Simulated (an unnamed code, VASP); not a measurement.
# Cross-check of Ga2SbAs (ordered alloy, x = 0.5, built in the cubic cell of 8 atoms (invented)) between VASP and the unnamed code

Wanted: the spread between two codes on one cell, functional and k mesh. The cell is generated by rule, not measured, and may not be a known phase. The cell is taken from a series of runs on this material, whose earlier steps may have relaxed, scaled, displaced or heated it; both programs get it as it stands.

Method: plane waves, with VASP 6.6.1 beside it; r2SCAN, in the unnamed code.

### Step 1. Starting point

Symmetry: P-4m2, No. 115, tetragonal system. The conventional cell has a = 4.177 Å, b = 4.177 Å, c = 5.901 Å, α = 90.00°, β = 90.00°, γ = 90.00°. Nearest to Sb lie 4 Ga at 2.62 Å. Nearest to As lie 4 Ga at 2.50 Å. Nearest to Ga lie 2 As at 2.50 Å and 2 Sb at 2.62 Å. Farther neighbours are not listed.

### Step 2. The unnamed code: relaxation of cell and atoms, r2SCAN

The unnamed code runs on its PAW soft_1 files.

The relaxed volume is the usual yardstick between codes: in a stiff, nearly cubic crystal its relative difference is about their pressure difference at one cell divided by the bulk modulus.

Contents of input.yaml:

```yaml
crystal:
  lattice:
    - [4.1769000697, 0.0, 0.0]
    - [0.0, 4.1769000697, 0.0]
    - [0.0, 0.0, 5.9005926426]
  atoms:
    - { symbol: Sb, position: [0.0, 0.0, 0.0] }
    - { symbol: As, position: [0.5, 0.5, 0.5] }
    - { symbol: Ga, position: [0.0, 0.5, 0.7329793505] }
    - { symbol: Ga, position: [0.5, 0.0, 0.2670206495] }
kpoints:
  mp_grid: { grid: [8, 8, 6] }
hamiltonian:
  xc: r2scan
  pseudopotentials: { kind: paw, paw: { folder: soft_1 } }
scf:
  occupations: { method: gaussian, width: 0.01 }
output:
  forces: true
  stress: true
  eigenvalues: true
  write_density: true
  write_potential: true
  elf: true
  volumetric_format: npy
relax:
  adjacent_minimum: "off"
  f_tol: 0.005
  max_steps: 80
  cell: { stress_tol: 0.05 }
```

Started as:

```bash
$ dft run input.yaml --threads 4 --pin off --max-ram 9216MiB --backend cpu --events-out ev --progress --plain --runs-dir out
```

Numbers of over 12 decimals in the logs are rounded to 6 here.

Log:

```text
Engine: dft, x86_64-unknown-linux-gnu
Pseudopotentials: kind: paw
Pseudopotential: Sb, paw, valence charge 15, recommended cutoff 500 eV (meta_gga), soft_1/Sb.paw
Pseudopotential: As, paw, valence charge 15, recommended cutoff 500 eV (meta_gga), soft_1/As.paw
Pseudopotential: Ga, paw, valence charge 13, recommended cutoff 500 eV (meta_gga), soft_1/Ga.paw
Functional definition: r2SCAN
  parameter k0 = 0.174
  parameter k1 = 0.065
  parameter a1 = 4.9479
  exchange = r2scan_x(k0 = k0, k1 = k1, a1 = a1)
  correlation = r2scan_c
Crystal: 4 atoms, lattice volume = 102.945 Å³
Basis set: ecut = 500 eV, 2589 PW (Γ), exchange–correlation on 128×128×180 points (64 copies of the dense FFT grid, shifted against one another)
Bands: 34, of which v1, the nominal top of the filled ones, is band 28 counted from 1 (27 counted from 0)
Symmetry: 8 space group operations
Space group: P-4m2 (ITA 115), of the structure as read, at distance tolerance 4.7e-5 Å
k-points: 60 of 384 (time reversal used)
Non-local potential: Sb, projectors of the file, l = 0: 2, l = 1: 2, l = 2: 2, l = 3: 1
Non-local potential: As, projectors of the file, l = 0: 2, l = 1: 2, l = 2: 3, l = 3: 1
Non-local potential: Ga, projectors of the file, l = 0: 2, l = 1: 2, l = 2: 3, l = 3: 1
PAW form: soft (Blöchl's): semilocal exchange-correlation on the pseudo side does not see the compensation charge
PAW frozen core: Sb, regenerated for the run's functional (the file was generated under x = pbe(κ = 0.804, μ = 0.219515), c = pbe(β = 0.066725))
PAW frozen core: As, regenerated for the run's functional (the file was generated under x = pbe(κ = 0.804, μ = 0.219515), c = pbe(β = 0.066725))
PAW frozen core: Ga, regenerated for the run's functional (the file was generated under x = pbe(κ = 0.804, μ = 0.219515), c = pbe(β = 0.066725))
PAW one-centre angular grid: Sb, 590 points (default); XC on 160 Gauss nodes
PAW one-centre angular grid: As, 590 points (default); XC on 160 Gauss nodes
PAW one-centre angular grid: Ga, 590 points (default); XC on 160 Gauss nodes
Initial density: superposition of atomic densities (chi_scale 0.1, normalization cell, long waves kept (reshape's long-wave potential 0.01 eV rms))
Initial wavefunctions: pseudopotential atomic-orbital guess
Functional: x = r2scan, c = r2scan; τ floored in thin density (d = 2e-4 eV/Å³)
iter 1 solved again at ethr=1.86e-3 eV; its pass at ethr=3.10e-3 eV (dr2=1.04e0 eV) is discarded
SCF iter   1: F=—  HF=-18945.525862 eV  |F-HF|=—  |Δ(HF+E_count)|=         —  Δρ=4.21e-2  dr2=1.04e0  dr2_τ=9.82e-3  ethr=1.86e-3  ⟨swp⟩=1.0  Hψ=11009  notcnv=0
preconditioner: auto → Resta (q_TF=auto, 2.465 Å⁻¹)  ε∞=3.1  [insulator: Δε(μ)=0.141 eV  Ē_g=15.196 eV  σ=0.010 eV  W_gap=1.00  n_scr=28 (ndim 8)  ℏωp=22.0 eV  f_vac=0.004  D(μ)=0.00/eV (n_scr^D=0)  ε∞_Penn≈3.1]
SCF iter   2: F=—  HF=-18945.559771 eV  |F-HF|=—  |Δ(HF+E_count)|=   3.39e-2  Δρ=2.32e-2  dr2=3.50e-1  dr2_τ=1.90e-3  ethr=1.85e-3  ⟨swp⟩=2.0  Hψ=2400  notcnv=0
SCF iter   3: F=—  HF=-18945.582965 eV  |F-HF|=—  |Δ(HF+E_count)|=   2.32e-2  Δρ=4.65e-3  dr2=2.31e-2  dr2_τ=2.96e-4  ethr=6.26e-4  ⟨swp⟩=2.6  Hψ=3530  notcnv=0
SCF iter   4: F=—  HF=-18945.562920 eV  |F-HF|=—  |Δ(HF+E_count)|=   2.00e-2  Δρ=2.05e-3  dr2=3.64e-3  dr2_τ=2.95e-5  ethr=4.12e-5  ⟨swp⟩=3.0  Hψ=3868  notcnv=0  defer=33
SCF iter   5: F=—  HF=-18945.564352 eV  |F-HF|=—  |Δ(HF+E_count)|=   1.43e-3  Δρ=4.43e-4  dr2=1.84e-4  dr2_τ=4.05e-6  ethr=6.49e-6  ⟨swp⟩=2.6  Hψ=3490  notcnv=0  defer=33
SCF iter   6: F=—  HF=-18945.564359 eV  |F-HF|=—  |Δ(HF+E_count)|=   6.55e-6  Δρ=1.34e-4  dr2=1.05e-5  dr2_τ=1.90e-7  ethr=3.29e-7  ⟨swp⟩=2.0  Hψ=3975  notcnv=0  defer=33
SCF iter   7: F=—  HF=-18945.564366 eV  |F-HF|=—  |Δ(HF+E_count)|=   6.52e-6  Δρ=4.82e-5  dr2=2.47e-6  dr2_τ=5.61e-8  ethr=1.87e-8  ⟨swp⟩=2.0  Hψ=3677  notcnv=0  defer=33
SCF iter   8: F=—  HF=-18945.564366 eV  |F-HF|=—  |Δ(HF+E_count)|=   8.19e-8  Δρ=1.44e-5  dr2=1.79e-7  dr2_τ=3.25e-9  ethr=4.42e-9  ⟨swp⟩=2.0  Hψ=3687  notcnv=0  defer=33
SCF iter   9: F=-18945.564366 eV  HF=-18945.564366 eV  |F-HF|=3.55e-9  |Δ(HF+E_count)|=   1.69e-7  Δρ=2.14e-6  dr2=4.88e-9  dr2_τ=8.54e-11  ethr=1.79e-10  ⟨swp⟩=11.2  Hψ=14814  notcnv=0
SCF 1 converged in 9 iterations: F = -18945.564366 eV  dr2 = 4.88e-9
  greatest PAW one-centre occupation: 0.999 electrons in one spin orbital (limit 2), on the As atom at site 1 (counted from 0), in its partial waves of l = 2
relax step   1: F+E_penalty+E_count = -18945.56436580 eV  Δ(F+E_penalty+E_count) = +0.000e0 eV  max|allowed force component| = 1.412e-2 eV/Å  Δτ_max = 0.0000 Å  P = -0.030 GPa  Ω = 102.945 Å³  (9 SCF iters, dr2 threshold 1.00e-7 eV, accepted)
[...]
relax step   2: F+E_penalty+E_count = -18945.56441957 eV  Δ(F+E_penalty+E_count) = -5.377e-5 eV  max|allowed force component| = 7.680e-3 eV/Å  Δτ_max = 0.0017 Å  P = -0.015 GPa  Ω = 102.910 Å³  energy of the carried Pulay correction = +7.760e-6 eV  (6 SCF iters, dr2 threshold 1.25e-8 eV, accepted)
[...]
relax step   3: F+E_penalty+E_count = -18945.56443009 eV  Δ(F+E_penalty+E_count) = -1.052e-5 eV  max|allowed force component| = 5.040e-4 eV/Å  Δτ_max = 0.0006 Å  P = -0.003 GPa  Ω = 102.893 Å³  energy of the carried Pulay correction = +1.154e-5 eV  (5 SCF iters, dr2 threshold 3.69e-9 eV, accepted)
[...]
relax step   4: F+E_penalty+E_count = -18945.56442019 eV  Δ(F+E_penalty+E_count) = +9.901e-6 eV  max|allowed force component| = 4.794e-4 eV/Å  Δτ_max = 0.0000 Å  P = -0.003 GPa  Ω = 102.893 Å³  stress off target by 4.25e-3 GPa  SCF on the basis re-selected at this cell (its energy is not comparable with the rows above)  (5 SCF iters)
basis re-selected at this cell: Δ(F+E_penalty+E_count) = +9.901e-6 eV, ΔP = -0.000 GPa vs the last step (what re-selecting the basis moved, of the pressure what is left beyond the Pulay correction that the steps carried, after the strain that the cell walked since its last selection, with what the two solves' SCF thresholds leave and, on support functions, any second-order correction that the steps lacked; it is no m [...]
SCF converged after 5 iterations
Free energy (F): -18945.564420 eV
Harris-Foulkes:  -18945.564420 eV  (|F-HF|=1.46e-11)
Internal energy: -18945.564420 eV  (E = F + TS)
E sigma→0 (E₀):  -18945.564420 eV
Fermi energy:    7.798766 eV
--- Per-component energies (eV) ---
  E_band       = -619.134328
  E_kinetic    = 482.146616
  E_local      = -7098.798649  (includes V_loc(G=0)·N_el)
  E_nonlocal   = -184.442856
  E_hartree    = 3896.311901
  E_xc         = -270.409893
  E_vxc        = -287.045483  (∫ρ·V_xc dr)
  E_paw        = -10605.911524  (= ΣΔE_a)
  E_vpaw       = -1339.375155  (= ΣTr[D̂ρ^β])
  E_aug_tail   = 0.000130  (compensation charges beyond the density's cutoff)
  E_vtau       = 15.757018  (kinetic-family band-sum trace: ∫τ·v_τ [+ j·A + Jᵃ·Aᵃ] dr)
  E_ewald      = -5162.202679
  E_core_change = -2.257468  (= ΣΔE_core)
  E_smearing   = -0.000000  (= −TS)
  E_closure    = 0.000000  (closes the sum)
  Σ components = -18945.564420   (vs F -18945.564420, Δ=0.00e0)
--- Forces (eV/Å), atoms counted from 1 ---
  atom   1  Sb    -0.00000000     0.00000000    -0.00000000
  atom   2  As    -0.00000000    -0.00000000    -0.00000000
  atom   3  Ga    -0.00000000     0.00000000    -0.00047942
  atom   4  Ga    -0.00000000     0.00000000     0.00047942
  max |Σ_I F_I| component: 2.46e-16 eV/Å
--- Stress (GPa, compression-positive) ---
       -0.002101       0.000000       0.000000
        0.000000      -0.002101       0.000000
        0.000000       0.000000      -0.004251
  P = ⅓ Tr σ = -0.0028 GPa (-0.028 kbar)
--- Band table (eV; the first three rows and the last of 60) ---
  k-point 0: bands = [... 24 lower, 4.7934, 7.5629, 7.6688, 7.6688, 7.9285, 9.0481, 9.5468, 11.0818, ... 2 higher]
  k-point 1: bands = [... 24 lower, 4.8948, 6.3184, 7.3339, 7.3339, 8.7114, 9.3333, 9.8521, 10.8946, ... 2 higher]
  k-point 2: bands = [... 24 lower, 5.1698, 5.1698, 6.7003, 6.7003, 8.9543, 9.8011, 10.1930, 11.1305, ... 2 higher]
  k-point 59: bands = [... 24 lower, 4.0671, 4.0671, 4.2444, 4.3209, 11.9502, 11.9502, 12.1958, 12.6330, ... 2 higher]
--- Relaxed structure (3 steps of the walk, 3 accepted, 1 SCFs on fresh bases) ---
  F+E_penalty+E_count = -18945.56442019 eV   max|allowed force component| = 4.794e-4 eV/Å   (the final SCF, on the basis selected at the relaxed cell)
  cell:  # Å, volume = 102.8934 Å³
    - [4.173929, 0.0, 0]
    - [0.0, 4.173929, 0.0]
    - [0, 0.0, 5.906056]
  atoms:
    - { symbol: Sb, position: [0, 0.0, 0] }
    - { symbol: As, position: [0.5, 0.5, 0.5] }
    - { symbol: Ga, position: [0, 0.5, 0.732792] }
    - { symbol: Ga, position: [0.5, 0.0, 0.267208] }
```

Elapsed: 90 s, on 4 threads of Intel Xeon at 2.50GHz (Skylake/Cascade Lake), shared host; peak memory 0.74 GiB.

(Part 1 of 2 ends here.)

[Lines on the potential files, build, host, timing and source positions are cut from VASP's logs without a mark.]

[Logs are printed without paths, hosts, clocks, repeated set-up lines and the standing remarks that a program may print on its own settings, such as how far it seeks lower states.]

[Hosts, paths, dates, database ids (printed as entryN), source tags and the programs' standing remarks are cut or masked in the printed files.]

[VASP runs that did not converge can be left out without a line of their own.]
